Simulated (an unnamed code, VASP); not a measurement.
# NiRu35 in two plane-wave programs, part 2 of 2

Aim: how closely do two programs agree when they are given the same cell, functional and k mesh?  The structure shown is the end of the VASP relaxation below.

VASP 6.6.1 and the unnamed code.

So far: Starting point; VASP: relaxation, PBEsol.

**3. The unnamed code: single point, PBEsol**

Level of this step: the unnamed code beside VASP: Kohn-Sham DFT, plane waves, PBEsol (unnamed code).

The unnamed code runs on its default PAW (the set named soft_2) files.

The same cell, functional, mesh and smearing now go to the unnamed code, which takes its cutoff from its data sets.

input.yaml

```yaml
crystal:
  lattice:
    - [8.05787429, 0.0, 0.0]
    - [-4.02893714, 6.97832383, 0.0]
    - [0.0, 0.0, 8.46638504]
  atoms:
    - { symbol: Ni, position: [5.0e-08, 1.0e-07, 7.0e-08], spin: 0.6 }
    - { symbol: Ru, position: [1.1e-07, 4.0e-08, 0.49999992] }
    - { symbol: Ru, position: [6.346e-05, 0.33426802, 1.0e-08] }
    - { symbol: Ru, position: [0.00077918, 0.33389746, 0.49999996] }
    - { symbol: Ru, position: [6.311e-05, 0.66579524, 4.0e-08] }
    - { symbol: Ru, position: [0.00077919, 0.66688183, 0.49999996] }
    - { symbol: Ru, position: [0.33420476, 0.99993696, 1.0e-08] }
    - { symbol: Ru, position: [0.33311823, 0.99922095, 0.49999996] }
    - { symbol: Ru, position: [0.33420379, 0.33426699, 1.1e-07] }
    - { symbol: Ru, position: [0.33311837, 0.33389738, 0.49999994] }
    - { symbol: Ru, position: [0.33333332, 0.66666671, 4.0e-08] }
    - { symbol: Ru, position: [0.33333332, 0.66666664, 0.49999998] }
    - { symbol: Ru, position: [0.66573193, 0.99993659, 3.0e-08] }
    - { symbol: Ru, position: [0.66610254, 0.99922088, 0.49999994] }
    - { symbol: Ru, position: [0.6666665, 0.33333334, 5.0e-08] }
    - { symbol: Ru, position: [0.66666659, 0.33333334, 0.49999998] }
    - { symbol: Ru, position: [0.66573296, 0.66579612, 6.0e-08] }
    - { symbol: Ru, position: [0.66610255, 0.66688159, 0.49999993] }
    - { symbol: Ru, position: [0.11035709, 0.22071459, 0.25002686] }
    - { symbol: Ru, position: [0.11035714, 0.22071456, 0.74997314] }
    - { symbol: Ru, position: [0.11103183, 0.55551584, 0.24985054] }
    - { symbol: Ru, position: [0.11103185, 0.55551582, 0.75014948] }
    - { symbol: Ru, position: [0.11035748, 0.88964264, 0.25002683], spin: 0.6 }
    - { symbol: Ru, position: [0.1103575, 0.88964271, 0.74997313], spin: 0.6 }
    - { symbol: Ru, position: [0.44449396, 0.22224691, 0.25025883] }
    - { symbol: Ru, position: [0.44449395, 0.2222469, 0.74974119] }
    - { symbol: Ru, position: [0.44448393, 0.55551585, 0.24985051] }
    - { symbol: Ru, position: [0.44448396, 0.5555158, 0.7501495] }
    - { symbol: Ru, position: [0.44448405, 0.88896822, 0.24985051] }
    - { symbol: Ru, position: [0.44448407, 0.88896818, 0.75014944] }
    - { symbol: Ru, position: [0.77775306, 0.22224703, 0.25025886] }
    - { symbol: Ru, position: [0.77775301, 0.22224698, 0.74974116] }
    - { symbol: Ru, position: [0.77775303, 0.5555059, 0.25025881] }
    - { symbol: Ru, position: [0.77775307, 0.55550593, 0.7497412] }
    - { symbol: Ru, position: [0.77928552, 0.88964301, 0.25002686] }
    - { symbol: Ru, position: [0.77928551, 0.889643, 0.74997315], spin: 0.6 }
hamiltonian:
  xc: pbesol
  pseudopotentials: { kind: paw }
magnetization:
  spin_polarized: true
kpoints:
  mp_grid: { grid: [5, 5, 4] }
scf:
  occupations: { method: methfessel_paxton, width: 0.2 }
  n_extra_bands: 16
output:
  forces: true
  eigenvalues: true
```

On the command line:

```
$ dft run input.yaml --threads 8 --pin off --max-ram 18432MiB --backend cpu --events-out ev --progress --plain --runs-dir out
```

Numbers of over 12 decimals in the logs are rounded to 6 here.

The log of the run:

```text
Warning: the band count 305 (scf.n_extra_bands) hosts the net moment |M| = 2.4000 μB (N_el = 578) but caps the reachable moment at 2·n_bands − N_el = 32.0000 μB, below the 349 bands that the automatic rule leaves for it — a moment growing past the seed, or the majority channel's smearing tail, pins there with fewer empty majority states than that count leaves; raise or omit scf.n_extra_bands unless the cap is intended
scf.n_extra_bands = 16 over 289 filled bands (N_el = 578.0): the run solves 305 bands
Engine: dft, aarch64-unknown-linux-gnu
Pseudopotentials: kind: paw
Pseudopotential: Ni, paw, valence charge 18, recommended cutoff 420 eV (normal), Ni.paw
Pseudopotential: Ru, paw, valence charge 16, recommended cutoff 420 eV (normal), Ru.paw
Functional definition: PBEsol
  exchange = pbesol_x
  correlation = pbesol_c
Crystal: 36 atoms, lattice volume = 476.069 Å³
Basis set: ecut = 420 eV, 9395 PW (Γ), exchange–correlation on 108×108×120 points (8 copies of the dense FFT grid, shifted against one another)
Bands: 305, of which v1, the nominal top of the filled ones, is band 289 counted from 1 (288 counted from 0)
Symmetry: 1 space group operations
Space group: P1 (ITA 1), of the structure as read, at distance tolerance 7.8e-5 Å
Magnetic group: BNS 1.1 (UNI 1), of the structure as read, at distance tolerance 7.8e-5 Å
k-points: 51 of 100 (time reversal used)
Non-local potential: Ni, projectors of the file, l = 0: 3, l = 1: 2, l = 2: 3, l = 3: 1
Non-local potential: Ru, projectors of the file, l = 0: 3, l = 1: 2, l = 2: 2, l = 3: 1
PAW form: soft (Blöchl's): semilocal exchange-correlation on the pseudo side does not see the compensation charge
PAW frozen core: Ni, regenerated for the run's functional, and the local potential with it (the file was generated under x = pbe(κ = 0.804, μ = 0.219515), c = pbe(β = 0.066725))
PAW frozen core: Ru, regenerated for the run's functional, and the local potential with it (the file was generated under x = pbe(κ = 0.804, μ = 0.219515), c = pbe(β = 0.066725))
PAW one-centre angular grid: Ni, 590 points (default); XC on 64 Gauss nodes
PAW one-centre angular grid: Ru, 590 points (default); XC on 64 Gauss nodes
Initial density: superposition of atomic densities (chi_scale 0.1, normalization cell)
Starting moments: Σ|m| = 2.4 μB on 4 of 36 sites
Initial wavefunctions: pseudopotential atomic-orbital guess
Functional: x = pbesol(κ = 0.804, μ = 0.123457), c = pbesol(β = 0.046)
SCF iter   1: F=—  HF=-209409.142937 eV  |F-HF|=—  |Δ(HF+E_count)|=         —  Δρ=6.85e-2 (↑6.85e-2 ↓6.59e-2)  dr2=8.13e1  dr2_m=6.31e-1  M=0.285 μB ∫|m|=0.834 μB  β_m=0.30  ethr=3.10e-3  ⟨swp⟩=5.0  Hψ=102145  notcnv=0
Mixer restart at iter 1: flushing history
preconditioner: auto → Kerker (q_TF=auto, 2.818 Å⁻¹)  [metal: Δε(μ)=0.002 eV  Ē_g=4.335 eV  σ=0.200 eV  W_gap=0.01  n_scr=198 (ndim 8)  ℏωp=29.0 eV  f_vac=0.000  D(μ)=24.18/eV (n_scr^D=212)]
spin=Collinear: Kerker preconditioning applied to the charge; magnetization (m = ρ↑ − ρ↓) channel mixes plain (no charge-response kernel on spin).
SCF iter   2: F=—  HF=-209393.289886 eV  |F-HF|=—  |Δ(HF+E_count)|=    1.59e1  Δρ=4.53e-2 (↑4.53e-2 ↓4.37e-2)  dr2=3.53e1  dr2_m=3.66e-1  M=0.223 μB ∫|m|=0.698 μB  β_m=0.58  ethr=3.10e-3  ⟨swp⟩=2.0  Hψ=55387  notcnv=0  defer=14
SCF iter   3: F=—  HF=-209382.567024 eV  |F-HF|=—  |Δ(HF+E_count)|=    1.07e1  Δρ=8.60e-3 (↑8.60e-3 ↓8.52e-3)  dr2=1.00e0  dr2_m=2.57e-2  M=0.034 μB ∫|m|=0.312 μB  β_m=0.70  ethr=3.10e-3  ⟨swp⟩=3.8  Hψ=64187  notcnv=0  defer=14
SCF iter   4: F=—  HF=-209382.707869 eV  |F-HF|=—  |Δ(HF+E_count)|=   1.41e-1  Δρ=7.06e-3 (↑6.52e-3 ↓7.06e-3)  dr2=1.66e0  dr2_m=7.40e-3  M=0.010 μB ∫|m|=0.189 μB  β_m=0.70  ethr=1.73e-4  ⟨swp⟩=2.1  Hψ=67365  notcnv=0
SCF iter   5: F=—  HF=-209382.598740 eV  |F-HF|=—  |Δ(HF+E_count)|=   1.09e-1  Δρ=2.66e-3 (↑2.66e-3 ↓2.08e-3)  dr2=7.45e-2  dr2_m=7.53e-4  M=-0.006 μB ∫|m|=0.085 μB  β_m=0.71  ethr=1.73e-4  ⟨swp⟩=2.0  Hψ=44591  notcnv=0
SCF iter   6: F=—  HF=-209382.625043 eV  |F-HF|=—  |Δ(HF+E_count)|=   2.63e-2  Δρ=1.63e-3 (↑1.28e-3 ↓1.63e-3)  dr2=4.16e-2  dr2_m=3.74e-4  M=-0.005 μB ∫|m|=0.058 μB  β_m=0.59  ethr=1.29e-5  ⟨swp⟩=2.1  Hψ=62569  notcnv=0
SCF iter   7: F=—  HF=-209382.615814 eV  |F-HF|=—  |Δ(HF+E_count)|=   9.23e-3  Δρ=7.13e-4 (↑7.13e-4 ↓5.11e-4)  dr2=6.46e-3  dr2_m=1.52e-4  M=-0.003 μB ∫|m|=0.039 μB  β_m=0.66  ethr=7.20e-6  ⟨swp⟩=2.0  Hψ=61199  notcnv=0
SCF iter   8: F=—  HF=-209382.617952 eV  |F-HF|=—  |Δ(HF+E_count)|=   2.14e-3  Δρ=4.60e-4 (↑4.60e-4 ↓4.14e-4)  dr2=6.49e-3  dr2_m=5.47e-5  M=-0.002 μB ∫|m|=0.024 μB  β_m=0.59  ethr=1.12e-6  ⟨swp⟩=2.0  Hψ=51626  notcnv=0
SCF iter   9: F=—  HF=-209382.617875 eV  |F-HF|=—  |Δ(HF+E_count)|=   7.63e-5  Δρ=2.48e-4 (↑2.48e-4 ↓1.57e-4)  dr2=8.50e-4  dr2_m=1.77e-5  M=-0.001 μB ∫|m|=0.014 μB  β_m=0.58  ethr=1.12e-6  ⟨swp⟩=1.9  Hψ=37826  notcnv=0
[...]
iteration 11: the input's own smearing fills from here on; a Gaussian of 0.2 eV has filled iterations ahead of it
SCF iter  12: F=—  HF=-209382.354980 eV  |F-HF|=—  |Δ(HF+E_count)|=   2.16e-4  S|Δr|=    0.00e0  Δρ=6.52e-4 (↑6.52e-4 ↓6.36e-4)  dr2=8.65e-3  dr2_m=7.60e-7  M=0.000 μB ∫|m|=0.004 μB  β_m=0.43  ethr=2.03e-8  ⟨swp⟩=3.0  Hψ=66185  notcnv=0  recentre
[...]
SCF iter  19: F=—  HF=-209382.354528 eV  |F-HF|=—  |Δ(HF+E_count)|=   1.72e-8  S|Δr|=    0.00e0  Δρ=3.09e-6 (↑1.58e-6 ↓3.09e-6)  dr2=8.63e-8  dr2_m=3.92e-9  M=0.000 μB ∫|m|=0.000 μB  β_m=0.66  ethr=1.73e-11  ⟨swp⟩=4.4  Hψ=100202  notcnv=0
SCF iter  20: F=—  HF=-209382.354528 eV  |F-HF|=—  |Δ(HF+E_count)|=  6.11e-10  S|Δr|=    0.00e0  Δρ=1.84e-6 (↑1.04e-6 ↓1.84e-6)  dr2=4.06e-8  dr2_m=7.88e-10  M=0.000 μB ∫|m|=0.000 μB  β_m=0.70  ethr=1.49e-11  ⟨swp⟩=3.0  Hψ=64211  notcnv=0
SCF iter  21: F=-209382.354528 eV  HF=-209382.354528 eV  |F-HF|=7.28e-9  |Δ(HF+E_count)|=   1.05e-9  S|Δr|=    0.00e0  Δρ=5.86e-7 (↑4.21e-7 ↓5.86e-7)  dr2=7.81e-9  dr2_m=1.81e-10  M=0.000 μB ∫|m|=0.000 μB  ethr=7.03e-12  ⟨swp⟩=2.2  Hψ=61339  notcnv=0
SCF 1 converged in 21 iterations: F = -209382.354528 eV  dr2 = 7.81e-9
  greatest PAW one-centre occupation: 1.001 electrons in one spin orbital (limit 2), on the Ni atom at site 0 (counted from 0), in its partial waves of l = 1
the search or the solves at the SCF's close seem to have found levels that the self-consistency loop had missed (the run counts 12). By its estimate they hold 6.02e-12 electrons. The energies and the density leave them out; if the run goes on with those levels, later outputs use occupations computed again with them
WARN: the starting moments were not kept: the SCF closed with an absolute magnetisation of 2.6e-5 μB, where they sum to 2.4 μB in size (4 sites). That is at most 0.1 of that sum. Measured as dr2_m measures the in/out step, that magnetisation stands 3.3e-10 eV from none, at or under the dr2_threshold of 1.0e-7 eV: it is no larger than a step whose dr2_m would equal this threshold. The system may hold no moment; this S [...]
this state was not tested for a lower state beside it, because cold or Methfessel-Paxton smearing, or corrected tetrahedra, fill the levels in a way that the test cannot read (fill_not_monotonic; see scf.lower_state_search)
SCF converged after 21 iterations
Magnetization: 0.0000 μB (289.0000 up, 289.0000 down)
Absolute magnetization: 0.0000 μB (∫|ρ↑−ρ↓|, with the PAW one-centre terms)
Spin contamination: 0.0000 ħ² per cell (⟨S²⟩ above its minimum at these occupations)
Per-site moments (μB) at R_I (Å): [(1.0161584704715727e-5, 1.079869), (6.561864924779508e-7, 1.079717), (9.422497472012663e-8, 1.080276), (-4.4233593863098826e-7, 1.081749), (9.484984087883532e-8, 1.080276), (-5.067283767272852e-7, 1.081749), (-4.237841526309582e-8, 1.080276), (-6.156802953544463e-7, 1.081749), (2.094556172749218e-7, 1.080277), (-3.532040936313312e-7, 1.081749), (6.301469488005011e-7, 1.082066), (6.1 [...]
Free energy (F): -209382.354528 eV
Harris-Foulkes:  -209382.354528 eV  (|F-HF|=7.28e-9)
Internal energy: -209382.392775 eV  (E = F + TS)
E sigma→0 (E₀):  -209382.364090 eV
Entropy (-TS):   0.038247 eV (1.062 meV/atom)
Fermi energy:    23.873640 eV
Step filling:    the computed levels leave a gap of 0.0000 eV = 0.0 smearing widths at the electron count; against every level under it full and every level over it empty, smearing changes F+E_penalty+E_count by +27.972 meV and its σ→0 estimate by +18.411 meV
--- Per-component energies (eV) ---
  E_band       = -1875.708661
  E_kinetic    = 18304.190801
  E_local      = -46895.569631  (includes V_loc(G=0)·N_el)
  E_nonlocal   = 12699.534649
  E_hartree    = 15401.092430
  E_xc         = -6730.444233
  E_vxc        = -8482.334228  (∫ρ·V_xc dr)
  E_paw        = -120573.025265  (= ΣΔE_a)
  E_vpaw       = -8303.705756  (= ΣTr[D̂ρ^β])
  E_aug_tail   = -0.007202  (compensation charges beyond the density's cutoff)
  E_ewald      = -81597.226973
  E_core_change = 9.062648  (= ΣΔE_core)
  E_smearing   = 0.038247  (= −TS)
  E_closure    = -0.000000  (closes the sum)
  Σ components = -209382.354528   (vs F -209382.354528, Δ=0.00e0)
--- Forces (eV/Å), atoms counted from 1 ---
  atom   1  Ni    -0.00000151    -0.00000596    -0.00000552
  atom   2  Ru    -0.00001187    -0.00000596     0.00000977
  atom   3  Ru     0.01033012    -0.02204053    -0.00000324
  atom   4  Ru     0.00770960    -0.00645318     0.00000786
  atom   5  Ru    -0.01386077     0.01999228    -0.00000782
  atom   6  Ru    -0.00172208     0.00989055     0.00000760
  atom   7  Ru    -0.02424244     0.00199818    -0.00000310
  atom   8  Ru    -0.00942521    -0.00346997     0.00000534
  atom   9  Ru    -0.01031431    -0.02192086    -0.00001429
  atom  10  Ru    -0.00773721    -0.00644476     0.00000934
  atom  11  Ru     0.00000489    -0.00000548    -0.00000699
  atom  12  Ru     0.00000388     0.00000093     0.00000390
  atom  13  Ru     0.02426184     0.00206553    -0.00000495
  atom  14  Ru     0.00945027    -0.00345780     0.00000819
  atom  15  Ru     0.00000993     0.00000707    -0.00000738
  atom  16  Ru     0.00001484    -0.00000100     0.00000535
  atom  17  Ru     0.01382640     0.01990183    -0.00000848
  atom  18  Ru     0.00172156     0.00993004     0.00001016
  atom  19  Ru     0.00002318    -0.02384773    -0.01554846
  atom  20  Ru     0.00001685    -0.02384509     0.01554743
  atom  21  Ru     0.00657698     0.00381066     0.00285958
  atom  22  Ru     0.00657386     0.00381232    -0.00286220
  atom  23  Ru    -0.02067968     0.01192754    -0.01555922
  atom  24  Ru    -0.02067789     0.01191871     0.01556245
[...]
atom  29  Ru     0.00000927    -0.00760742     0.00286410
  atom  30  Ru     0.00000542    -0.00760438    -0.00285932
  atom  31  Ru    -0.00530318     0.00305357     0.03739708
  atom  32  Ru    -0.00529853     0.00305819    -0.03740057
  atom  33  Ru    -0.00001600    -0.00609009     0.03740397
  atom  34  Ru    -0.00001902    -0.00609312    -0.03740505
  atom  35  Ru     0.02065529     0.01188772    -0.01555129
  atom  36  Ru     0.02065824     0.01188800     0.01554743
  max |Σ_I F_I| component: 2.68e-7 eV/Å
--- Band table (eV; the first three rows and the last of 102) ---
  k-point 0 ↑: bands = [... 285 lower, 24.0627, 24.0648, 24.1068, 24.2191, 24.2191, 24.2564, 24.2564, 24.4725, ... 12 higher]
  k-point 1 ↑: bands = [... 285 lower, 23.9859, 24.0978, 24.1075, 24.1075, 24.1573, 24.2105, 24.2105, 24.3250, ... 12 higher]
  k-point 2 ↑: bands = [... 285 lower, 23.9271, 23.9293, 23.9352, 23.9405, 24.0087, 24.0087, 24.0343, 24.0343, ... 12 higher]
  k-point 50 ↓: bands = [... 285 lower, 23.5166, 23.5926, 23.6234, 23.7396, 23.8947, 23.9297, 23.9566, 24.0596, ... 12 higher]
```

Wall time 32 min (8 threads of Arm Neoverse N1, shared host); peak memory 13 GiB.

**4. Comparison**

Known differences besides the PAW data sets themselves: the data sets hold 578 valence electrons in the unnamed code (default PAW (the set named soft_2) files) and 290 in VASP; the cutoff is 420 eV in the unnamed code and 300 eV in VASP (PREC = Normal, projectors in real space); the unnamed code makes its cores anew for this functional, VASP keeps those of its PBE data sets. Total energies have different zeros and are not compared.

At this near-relaxed geometry the largest component of a force difference is 36 meV/Å.

**5. Further runs**

The difference is large enough to ask for its cause, so further runs change the set-up of one program at a time, as the table lists.

```tsv
run	r.m.s. force difference (meV/Å)
as above	15
cores kept as stored, as VASP does, whose cores stay as stored	15
```

The further unnamed-code run took 32 min on 8 threads of Arm Neoverse N1, shared host.

**6. What came out**

```
r.m.s. force difference (single point, PBEsol) : 15 meV/Å
```

What this shows: The r.m.s. force difference is 15 meV/Å (single point, PBEsol), beyond the 12 meV/Å picked in this series as the mark of a large difference. For single point, PBEsol: no further run halves the r.m.s. force difference; only the unnamed code's side was varied. 2 further runs on this material are not shown. Differences of this kind measure data sets and numerical settings, not the functional's error against experiment.

[Lines on the potential files, build, host, timing and source positions are cut from VASP's logs without a mark.]

[Logs are printed without paths, hosts, clocks, repeated set-up lines and the standing remarks that a program may print on its own settings, such as how far it seeks lower states.]

[Hosts, paths, dates, database ids (printed as entryN), source tags and the programs' standing remarks are cut or masked in the printed files.]
